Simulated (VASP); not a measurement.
SrO (space group Fm-3m): computed properties

The numbers are results of LDA (Ceperley-Alder, Perdew-Zunger), VASP's LDA PAW potentials (set 64) (plane waves; VASP), not measurements.

```json
{
 "space_group": "Fm-3m (225)",
 "cell": "a = b = c = 5.0777 Å, α = β = γ = 90.00°",
 "volume_per_atom": "16.36 Å³/atom",
 "band gap (over mesh and band path)": "3.07 eV",
 "smallest direct gap (over mesh and band path)": "3.12 eV",
 "hill_bulk_modulus": "104 GPa",
 "hill_shear_modulus": "64.7 GPa",
 "Poisson's ratio": "0.243",
 "band_edge_character_without_spin_orbit_coupling": "indirect, Γ to X",
 "band_gap_with_spin_orbit_coupling": "3.04 eV",
 "density": "5.26 g/cm³",
 "mean ε∞ (DFPT)": "3.90",
 "mean ε∞ (independent particles)": "4.11",
 "mean static ε": "18.07",
 "optical Γ-point spectrum (without LO–TO splitting)": "219 (×3) cm⁻¹",
 "C11": "211 GPa",
 "C12": "51.0 GPa",
 "C44": "56.1 GPa"
}
```

```cif
data_OSr
_chemical_formula_sum 'Sr1 O1'
_space_group_name_H-M_alt 'P 1'
_space_group_IT_number 1
_cell_length_a 3.59046
_cell_length_b 3.59046
_cell_length_c 3.59046
_cell_angle_alpha 60.000
_cell_angle_beta 60.000
_cell_angle_gamma 60.000
loop_
_space_group_symop_operation_xyz
  'x, y, z'
loop_
_atom_site_label
_atom_site_type_symbol
_atom_site_fract_x
_atom_site_fract_y
_atom_site_fract_z
_atom_site_occupancy
Sr1 Sr 0.50000 0.50000 0.50000 1
O1 O 0.00000 0.00000 0.00000 1
```

The structure comes from a computed database's SrO entry (Fm-3m); how it stands against other phases isn't given here. It was relaxed first, which changed the volume by -5 %. Symmetry was kept, so distortions that lower it aren't found.
